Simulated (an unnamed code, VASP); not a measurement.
**TiTeSe in two plane-wave programs**

One calculation is typed for both programs; each brings its own data sets. How far apart do they land? The cell is taken from a series of runs on this material, whose earlier steps may have relaxed, scaled, displaced or heated it; both programs get it as it stands.

Method: plane waves, with VASP 6.6.1 beside it; PBEsol, in the unnamed code.

## Step 1: Starting point

The cell holds 3 atoms: 1 Ti, 1 Se and 1 Te. Its edges and angles: a = 3.677 Å, b = 3.597 Å, c = 30.000 Å, α = 90.0°, β = 90.0°, γ = 120.7°. Vacuum lies along c.

## Step 2: VASP: zone-centre phonons, PBEsol

Second derivatives magnify differences that forces hide, and they need a tight electronic threshold.

Lines of VASP's logs that name or quote its potential files are left out.

Input file INCAR:

```
SYSTEM = TiTeSe
PREC = Accurate
ENCUT = 500
EDIFF = 1E-08
NELM = 120
ISMEAR = 1
SIGMA = 0.2
LREAL = .FALSE.
ALGO = Normal
GGA = PS
NBANDS = 18
LASPH = .TRUE.
LORBIT = 11
LWAVE = .FALSE.
LCHARG = .FALSE.
ISIF = 2
IBRION = 8
GGA_COMPAT = .FALSE.
NELMDL = -8
KPAR = 2
```

Input file POSCAR:

```
TiTeSe
1.0
    3.6771289555      0.0000000000      0.0000000000
   -1.8385644778      3.0917350374      0.0000000000
    0.0000000000      0.0000000000     30.0000000000
Ti Se Te
1 1 1
Direct
    0.9993256996      0.9986513993      0.3370814185
    0.3361286154      0.6722572310      0.3836105187
    0.6645456848      0.3290913697      0.2759747295
```

Input file KPOINTS:

```
Automatic mesh
0
Gamma
15 15 1
0 0 0
```

The projector-augmented-wave data sets are Ti_sv, Se and Te (PBE family, release 64).

Run with:

```sh
$ mpirun -np 2 vasp_std
```

Numbers of over 12 decimals in the logs are rounded to 6 here.

The log of the run:

```text
[banner, memory and clock lines left out]
running    2 mpi-ranks, on    1 nodes
 distrk:  each k-point on    1 cores,    2 groups
 distr:  one band on    1 cores,    1 groups

 POSCAR found type information on POSCAR TiSeTe
 POSCAR found :  3 types and       3 ions
|                                                                             |
|               ----> ADVICE to this user running VASP <----                  |
|                                                                             |
|     You enforced a specific xc type in the INCAR file but a different       |
|     [... a line on the potential file left out ...]
|     I HOPE YOU KNOW WHAT YOU ARE DOING!                                     |
|                                                                             |

 LDA part: xc-table for (Slater+PW92), standard interpolation
 POSCAR, INCAR and KPOINTS ok, starting setup
 FFT: planning ... GRIDC
 FFT: planning ... GRID_SOFT
 FFT: planning ... GRID
 WAVECAR not read
 entering main loop
       N       E                     dE             d eps       ncg     rms          rms(c)
DAV:   1     0.158704798521E+03    0.15870E+03   -0.10103E+04  2816   0.951E+02
DAV:   2     0.174603979362E+01   -0.15696E+03   -0.15307E+03  3024   0.228E+02
DAV:   3    -0.199281259580E+02   -0.21674E+02   -0.21542E+02  4150   0.779E+01
DAV:   4    -0.209802255777E+02   -0.10521E+01   -0.10481E+01  3182   0.172E+01
DAV:   5    -0.210792553160E+02   -0.99030E-01   -0.98985E-01  3626   0.415E+00
DAV:   6    -0.210801060234E+02   -0.85071E-03   -0.85064E-03  3252   0.508E-01
DAV:   7    -0.210801338457E+02   -0.27822E-04   -0.27822E-04  3630   0.784E-02
DAV:   8    -0.210801340603E+02   -0.21465E-06   -0.21444E-06  3270   0.799E-03    0.127E+01
DAV:   9    -0.202587427017E+02    0.82139E+00   -0.35792E+01  2866   0.420E+01    0.126E+01
DAV:  10    -0.189261091526E+02    0.13326E+01   -0.31630E+01  3150   0.362E+01    0.596E+00
DAV:  11    -0.184505000707E+02    0.47561E+00   -0.17630E+00  2618   0.997E+00    0.204E+00
DAV:  12    -0.184353156174E+02    0.15184E-01   -0.63851E-01  3364   0.523E+00    0.155E+00
DAV:  13    -0.184142386923E+02    0.21077E-01   -0.21150E-01  2900   0.356E+00    0.579E-01
DAV:  14    -0.184129227497E+02    0.13159E-02   -0.25535E-02  2560   0.132E+00    0.303E-01
[...]
DAV:  26    -0.184126753284E+02   -0.81202E-05   -0.42166E-07  2700   0.373E-03    0.874E-04
DAV:  27    -0.184126776673E+02   -0.23389E-05   -0.40848E-08  2710   0.972E-04    0.662E-04
DAV:  28    -0.184126789368E+02   -0.12694E-05   -0.14111E-08  2324   0.483E-04    0.439E-04
DAV:  29    -0.184126799716E+02   -0.10348E-05   -0.32295E-08  2584   0.101E-03    0.189E-04
DAV:  30    -0.184126801814E+02   -0.20979E-06   -0.12704E-09  2204   0.260E-04    0.154E-04
DAV:  31    -0.184126802723E+02   -0.90873E-07   -0.10527E-11  1980   0.106E-04    0.627E-05
DAV:  32    -0.184126802929E+02   -0.20579E-07    0.43953E-10  1696   0.933E-05    0.182E-05
DAV:  33    -0.184126803018E+02   -0.89908E-08    0.58646E-10  1418   0.433E-05
   1 F= -.18412680E+02 E0= -.18412954E+02  d E =0.820733E-03
 Linear response reoptimize wavefunctions to high precision
DAV:   1    -0.184126803055E+02   -0.36775E-08    0.62261E-10  1892   0.251E-05
DAV:   2    -0.184126803055E+02    0.16371E-10    0.63914E-10  1456   0.102E-05
 Linear response DOF=           9
 Linear response progress:
  Degree of freedom:   1/  9
       N       E                     dE             d eps       ncg     rms          rms(c)
RMM:   1    -0.726129572615E+00   -0.72613E+00    0.12681E+01  4069   0.135E+02
RMM:   2    -0.687024901744E+00    0.39105E-01   -0.43736E-01  7209   0.527E+00    0.215E-01
RMM:   3    -0.684242145110E+00    0.27828E-02   -0.24969E-02  8085   0.113E+00    0.109E-01
RMM:   4    -0.684426831022E+00   -0.18469E-03   -0.15559E-02  9951   0.525E-01    0.344E-02
[...]
RMM:   7    -0.786306971293E-01   -0.71067E-05   -0.33392E-06 10023   0.792E-03    0.242E-03
RMM:   8    -0.786338961269E-01   -0.31990E-05   -0.23894E-06  9746   0.465E-03    0.107E-03
RMM:   9    -0.786357266691E-01   -0.18305E-05    0.45782E-07 10725   0.246E-03    0.325E-04
RMM:  10    -0.786359753448E-01   -0.24868E-06   -0.12675E-07 10857   0.121E-03    0.171E-04
RMM:  11    -0.786363408437E-01   -0.36550E-06    0.26444E-07 10888   0.640E-04    0.514E-05
RMM:  12    -0.786362490902E-01    0.91754E-07   -0.40882E-08 11064   0.348E-04    0.199E-05
RMM:  13    -0.786362327688E-01    0.16321E-07    0.20424E-09 11000   0.194E-04    0.120E-05
RMM:  14    -0.786362450252E-01   -0.12256E-07   -0.12984E-07 11027   0.110E-04    0.109E-05
RMM:  15    -0.786362466143E-01   -0.15891E-08    0.38002E-10 11088   0.645E-05    0.408E-06
 first order change of Fermi-energy  -0.48484E-03
 force on displaced ion       2 direction 1 :  -4.710   0.008  -0.001
 Linear response progress:
  Degree of freedom:   5/  9
       N       E                     dE             d eps       ncg     rms          rms(c)
RMM:   1    -0.824339711170E-01   -0.82434E-01    0.35848E-03  5640   0.152E+00
RMM:   2    -0.770443337611E-01    0.53896E-02   -0.51229E-03  4543   0.383E-01    0.809E-02
RMM:   3    -0.773875915652E-01   -0.34326E-03   -0.12095E-03  5270   0.142E-01    0.471E-02
[...]
RMM:   8    -0.119954266631E+00    0.41645E-06   -0.33481E-06  5816   0.859E-03    0.141E-03
RMM:   9    -0.119954440062E+00   -0.17343E-06   -0.29578E-07  5891   0.383E-03    0.114E-03
RMM:  10    -0.119954532518E+00   -0.92456E-07    0.56967E-08  5367   0.260E-03    0.554E-04
RMM:  11    -0.119954641391E+00   -0.10887E-06    0.11244E-06  5944   0.130E-03    0.157E-04
RMM:  12    -0.119954257236E+00    0.38415E-06   -0.17240E-08  5475   0.722E-04    0.118E-04
RMM:  13    -0.119954114704E+00    0.14253E-06    0.12170E-07  5904   0.396E-04    0.427E-05
RMM:  14    -0.119954077443E+00    0.37261E-07    0.19863E-08  5851   0.212E-04    0.452E-05
RMM:  15    -0.119954014840E+00    0.62603E-07    0.64188E-08  5382   0.162E-04    0.216E-05
RMM:  16    -0.119954057314E+00   -0.42473E-07    0.98312E-08  5756   0.928E-05    0.243E-05
RMM:  17    -0.119954070519E+00   -0.13205E-07    0.36761E-08  5889   0.546E-05    0.136E-05
RMM:  18    -0.119954089184E+00   -0.18665E-07    0.19118E-08  5658   0.377E-05    0.307E-06
RMM:  19    -0.119954107297E+00   -0.18113E-07    0.10786E-08  5664   0.233E-05    0.584E-06
RMM:  20    -0.119954112938E+00   -0.56406E-08    0.69860E-09  5860   0.134E-05    0.223E-06
 first order change of Fermi-energy  -0.79715E+00
 force on displaced ion       2 direction 3 :   0.000  -0.279  -7.642
 Linear response progress:
  Degree of freedom:   7/  9
       N       E                     dE             d eps       ncg     rms          rms(c)
RMM:   1    -0.413983560504E-01   -0.41398E-01   -0.10014E-03  9742   0.943E-01
RMM:   2    -0.395389697573E-01    0.18594E-02   -0.37458E-03  8361   0.305E-01    0.702E-02
RMM:   3    -0.397061168796E-01   -0.16715E-03   -0.77821E-04  9395   0.112E-01    0.413E-02
RMM:   4    -0.397605604787E-01   -0.54444E-04   -0.13115E-04 10093   0.432E-02    0.292E-02
RMM:   5    -0.398580438857E-01   -0.97483E-04   -0.32244E-05  8922   0.289E-02    0.305E-03
RMM:   6    -0.398534480547E-01    0.45958E-05   -0.10877E-05 10069   0.125E-02    0.195E-03
RMM:   7    -0.398507752008E-01    0.26729E-05   -0.22475E-06  9763   0.615E-03    0.155E-03
RMM:   8    -0.398499418837E-01    0.83332E-06   -0.31126E-07  9622   0.336E-03    0.461E-04
RMM:   9    -0.398498258713E-01    0.11601E-06   -0.69871E-07 10762   0.156E-03    0.195E-04
RMM:  10    -0.398497533028E-01    0.72569E-07    0.39803E-07 10925   0.724E-04    0.722E-05
RMM:  11    -0.398498149006E-01   -0.61598E-07   -0.10272E-07 10900   0.373E-04    0.248E-05
RMM:  12    -0.398498278696E-01   -0.12969E-07    0.27472E-07 10995   0.199E-04    0.118E-05
RMM:  13    -0.398498452478E-01   -0.17378E-07   -0.31123E-08 10889   0.109E-04    0.289E-06
RMM:  14    -0.398498428424E-01    0.24054E-08    0.79370E-08 11025   0.600E-05    0.193E-06
 first order change of Fermi-energy  -0.54988E-03
 force on displaced ion       3 direction 1 :  -2.618   0.003  -0.001
 Linear response progress:
  Degree of freedom:   8/  9
       N       E                     dE             d eps       ncg     rms          rms(c)
RMM:   1    -0.407652162601E-01   -0.40765E-01   -0.41059E-03  5515   0.943E-01
RMM:   2    -0.387975042561E-01    0.19677E-02   -0.36322E-03  4787   0.301E-01    0.683E-02
RMM:   3    -0.389595333041E-01   -0.16203E-03   -0.74974E-04  5309   0.110E-01    0.394E-02
RMM:   4    -0.390158470207E-01   -0.56314E-04   -0.13927E-04  5596   0.457E-02    0.283E-02
RMM:   5    -0.390906378108E-01   -0.74791E-04   -0.39580E-05  4736   0.386E-02    0.207E-02
RMM:   6    -0.391090297152E-01   -0.18392E-04   -0.15280E-05  4694   0.299E-02    0.295E-03
RMM:   7    -0.391030880166E-01    0.59417E-05   -0.60140E-06  5865   0.113E-02    0.162E-03
RMM:   8    -0.391001223949E-01    0.29656E-05   -0.17259E-06  5951   0.436E-03    0.525E-04
RMM:   9    -0.391000422097E-01    0.80185E-07   -0.13402E-06  6163   0.190E-03    0.280E-04
RMM:  10    -0.390999676589E-01    0.74551E-07   -0.41691E-08  6074   0.912E-04    0.149E-04
RMM:  11    -0.390999860842E-01   -0.18425E-07    0.23615E-07  6059   0.509E-04    0.289E-05
RMM:  12    -0.390999816104E-01    0.44738E-08    0.26749E-07  6168   0.269E-04    0.201E-05
RMM:  14    -0.391000215064E-01   -0.12993E-07    0.83378E-08  6236   0.836E-05    0.617E-06
RMM:  15    -0.391000159460E-01    0.55604E-08    0.24427E-08  6214   0.452E-05    0.254E-06
 first order change of Fermi-energy   0.24738E-01
 force on displaced ion       3 direction 2 :   0.000  -2.583  -0.191
 Linear response progress:
  Degree of freedom:   9/  9
       N       E                     dE             d eps       ncg     rms          rms(c)
RMM:   1    -0.859420595838E-01   -0.85942E-01    0.24297E-02  5467   0.118E+00
RMM:   2    -0.836585419350E-01    0.22835E-02   -0.49582E-03  4842   0.348E-01    0.114E-01
RMM:   3    -0.837895630550E-01   -0.13102E-03   -0.90183E-04  4698   0.178E-01    0.936E-02
RMM:   4    -0.837960075436E-01   -0.64445E-05   -0.34200E-04  4807   0.133E-01    0.602E-02
RMM:   5    -0.837951955242E-01    0.81202E-06   -0.10864E-04  4843   0.685E-02    0.467E-02
RMM:   6    -0.838476020943E-01   -0.52407E-04   -0.51720E-05  4817   0.539E-02    0.114E-02
RMM:   7    -0.838453497582E-01    0.22523E-05   -0.20902E-05  5570   0.258E-02    0.613E-03
RMM:   8    -0.838456931817E-01   -0.34342E-06   -0.52007E-06  5947   0.126E-02    0.259E-03
RMM:   9    -0.838462554360E-01   -0.56225E-06   -0.72027E-06  6054   0.564E-03    0.274E-03
RMM:  10    -0.838457235356E-01    0.53190E-06   -0.22507E-06  6011   0.296E-03    0.426E-03
RMM:  11    -0.838475353053E-01   -0.18118E-05   -0.16619E-06  5182   0.288E-03    0.125E-03
RMM:  12    -0.838484348459E-01   -0.89954E-06   -0.11445E-06  5303   0.146E-03    0.309E-04
RMM:  13    -0.838490367475E-01   -0.60190E-06   -0.56099E-07  5797   0.670E-04    0.192E-04
RMM:  14    -0.838498967014E-01   -0.85995E-06   -0.44417E-07  5221   0.532E-04    0.285E-04
RMM:  15    -0.838500133543E-01   -0.11665E-06   -0.50430E-07  5518   0.287E-04    0.915E-05
RMM:  16    -0.838502258981E-01   -0.21254E-06   -0.16304E-07  5364   0.191E-04    0.341E-05
RMM:  17    -0.838503728072E-01   -0.14691E-06   -0.26845E-07  5568   0.120E-04    0.219E-05
RMM:  18    -0.838504293412E-01   -0.56534E-07   -0.17601E-07  5567   0.703E-05    0.839E-06
RMM:  19    -0.838504423450E-01   -0.13004E-07   -0.10324E-07  5943   0.404E-05    0.936E-06
RMM:  20    -0.838504342174E-01    0.81276E-08   -0.51748E-08  5738   0.258E-05    0.121E-05
 first order change of Fermi-energy  -0.73328E+00
 force on displaced ion       3 direction 3 :   0.000  -0.206  -8.065
 Linear response finished
```

Parts of OUTCAR (step 2):

```text
ion  position               nearest neighbor table
   1  0.999  0.999  0.337-   2 2.51   2 2.52   2 2.52   3 2.77   3 2.79   3 2.79
   2  0.336  0.672  0.384-   1 2.51   1 2.52   1 2.52
   3  0.665  0.329  0.276-   1 2.77   1 2.79   1 2.79

  LATTYP: Found a base centered orthorhombic cell.
 ALAT       =     3.6771289555
 B/A-ratio  =     1.6816027258
 C/A-ratio  =     8.1585390023

 Subroutine GETGRP returns: Found  2 space group operations
 (whereof  2 operations were pure point group operations)

The static configuration has the point symmetry C_1h.

 Found     64 irreducible k-points:

   k-points           NKPTS =     64   k-points in BZ     NKDIM =     64   number of bands    NBANDS=     18

   dimension x,y,z NGX =    28 NGY =   28 NGZ =  224
   dimension x,y,z NGXF=    56 NGYF=   56 NGZF=  448

   ENCUT  =  500.0 eV  36.75 Ry    6.06 a.u.   6.70  6.56 54.70*2*pi/ulx,y,z

   NELECT =      24.0000    total number of electrons

 k-points in reciprocal lattice and weights: Automatic mesh
   0.00000000  0.00000000  0.00000000       0.004
   0.06666667  0.00000000  0.00000000       0.018
   0.13333333  0.00000000  0.00000000       0.018
   0.20000000  0.00000000  0.00000000       0.018
   0.26666667  0.00000000  0.00000000       0.018
   0.33333333  0.00000000  0.00000000       0.018
   0.40000000  0.00000000  0.00000000       0.018
   0.46666667  0.00000000  0.00000000       0.018
   0.00000000  0.06666667  0.00000000       0.009
[...]
0.00000000  0.46666667  0.00000000       0.009
   0.06666667  0.46666667  0.00000000       0.009

 average (electrostatic) potential at core
       1 -84.0304       2 -60.6528       3 -96.5275

  Total       -1.0304637     -0.2123709      0.0640112      0.0000000      0.0024101     -0.0000000
  in kB       -4.8407302     -0.9976385      0.3007003      0.0000000      0.0113218     -0.0000000
  external PRESSURE =      -1.8458895 kB  Pullay stress =       0.0000000 kB

  energy-cutoff  :      500.00
  volume of cell :      341.06
      direct lattice vectors                 reciprocal lattice vectors
     3.677128956  0.000000000  0.000000000     0.271951300  0.161721491  0.000000000
    -1.838564478  3.091735037  0.000000000     0.000000000  0.323442982  0.000000000
     0.000000000  0.000000000 30.000000000     0.000000000  0.000000000  0.033333333

 POSITION                                       TOTAL-FORCE (eV/Angst)
 -----------------------------------------------------------------------------------
      1.83856      3.08757     10.11244         0.000000     -0.000396     -0.000504
     -0.00000      2.07844     11.50832        -0.000000      0.001007      0.023709
      1.83856      1.01746      8.27924         0.000000     -0.000611     -0.023205
 -----------------------------------------------------------------------------------
    total drift:                                0.000001     -0.000070     -0.000089

 Eigenvectors and eigenvalues of the dynamical matrix
 ----------------------------------------------------

   1 f  =    9.225987 THz    57.968584 2PiTHz  307.745793 cm-1    38.155598 meV
             X         Y         Z           dx          dy          dz
      1.838564  3.087566 10.112443    -0.000000    0.054345    0.892651
     -0.000000  2.078441 11.508316     0.000000   -0.028999   -0.361997
      1.838564  1.017463  8.279242     0.000000   -0.010531   -0.261203

   2 f  =    5.930727 THz    37.263859 2PiTHz  197.827768 cm-1    24.527506 meV
             X         Y         Z           dx          dy          dz
      1.838564  3.087566 10.112443    -0.829154    0.000000   -0.000000
     -0.000000  2.078441 11.508316     0.554639   -0.000000   -0.000000
      1.838564  1.017463  8.279242     0.069858   -0.000000    0.000000

   3 f  =    5.683020 THz    35.707468 2PiTHz  189.565146 cm-1    23.503072 meV
             X         Y         Z           dx          dy          dz
      1.838564  3.087566 10.112443     0.000000    0.816890   -0.059924
     -0.000000  2.078441 11.508316    -0.000000   -0.569506   -0.009320
      1.838564  1.017463  8.279242    -0.000000   -0.052808    0.043441

   4 f  =    4.732273 THz    29.733746 2PiTHz  157.851623 cm-1    19.571098 meV
             X         Y         Z           dx          dy          dz
      1.838564  3.087566 10.112443    -0.000000   -0.047621   -0.108264
     -0.000000  2.078441 11.508316     0.000000    0.002686   -0.746875
      1.838564  1.017463  8.279242    -0.000000    0.026878    0.653804

   5 f  =    3.136090 THz    19.704634 2PiTHz  104.608697 cm-1    12.969820 meV
             X         Y         Z           dx          dy          dz
      1.838564  3.087566 10.112443    -0.354323    0.000000   -0.000000
     -0.000000  2.078441 11.508316    -0.618078    0.000000   -0.000000
      1.838564  1.017463  8.279242     0.701737   -0.000000    0.000000

   6 f  =    3.123646 THz    19.626449 2PiTHz  104.193626 cm-1    12.918357 meV
             X         Y         Z           dx          dy          dz
      1.838564  3.087566 10.112443     0.000000    0.372821   -0.013210
     -0.000000  2.078441 11.508316     0.000000    0.603718   -0.022801
      1.838564  1.017463  8.279242    -0.000000   -0.703698    0.025370

   7 f/i=    0.001915 THz     0.012030 2PiTHz    0.063867 cm-1     0.007919 meV
             X         Y         Z           dx          dy          dz
      1.838564  3.087566 10.112443    -0.000000   -0.431904    0.043392
     -0.000000  2.078441 11.508316    -0.000000   -0.554274    0.055929
      1.838564  1.017463  8.279242    -0.000000   -0.704420    0.070854

   8 f/i=    0.006199 THz     0.038948 2PiTHz    0.206769 cm-1     0.025636 meV
             X         Y         Z           dx          dy          dz
      1.838564  3.087566 10.112443     0.000000    0.043965    0.431051
     -0.000000  2.078441 11.508316     0.000000    0.055853    0.554438
      1.838564  1.017463  8.279242     0.000000    0.070563    0.704814

   9 f/i=    0.008079 THz     0.050760 2PiTHz    0.269477 cm-1     0.033411 meV
             X         Y         Z           dx          dy          dz
      1.838564  3.087566 10.112443     0.432388   -0.000000   -0.000000
     -0.000000  2.078441 11.508316     0.557096   -0.000000   -0.000000
      1.838564  1.017463  8.279242     0.709002   -0.000000   -0.000000

 ELASTIC MODULI CONTR FROM IONIC RELAXATION (kBar)
 Direction    XX          YY          ZZ          XY          YZ          ZX
 --------------------------------------------------------------------------------
 XX         -83.1001    -52.8956   -116.2722      0.0000     36.2917     -0.0000
 YY         -52.8956    -87.9912   -122.2955      0.0000    -44.0237      0.0000
 ZZ        -116.2722   -122.2955   -225.3262      0.0000     -5.4493      0.0000
 XY           0.0000      0.0000      0.0000    -14.6024      0.0000     37.1706
 YZ          36.2917    -44.0237     -5.4493      0.0000   -118.9416      0.0000
 ZX          -0.0000      0.0000      0.0000     37.1706      0.0000    -96.9572
 --------------------------------------------------------------------------------
```

[end of part 1 of 2]

[Lines on the potential files, build, host, timing and source positions are cut from VASP's logs without a mark.]

[Logs are printed without paths, hosts, clocks, repeated set-up lines and the standing remarks that a program may print on its own settings, such as how far it seeks lower states.]

[Hosts, paths, dates, database ids (printed as entryN), source tags and the programs' standing remarks are cut or masked in the printed files.]

[VASP runs that did not converge can be left out without a line of their own.]
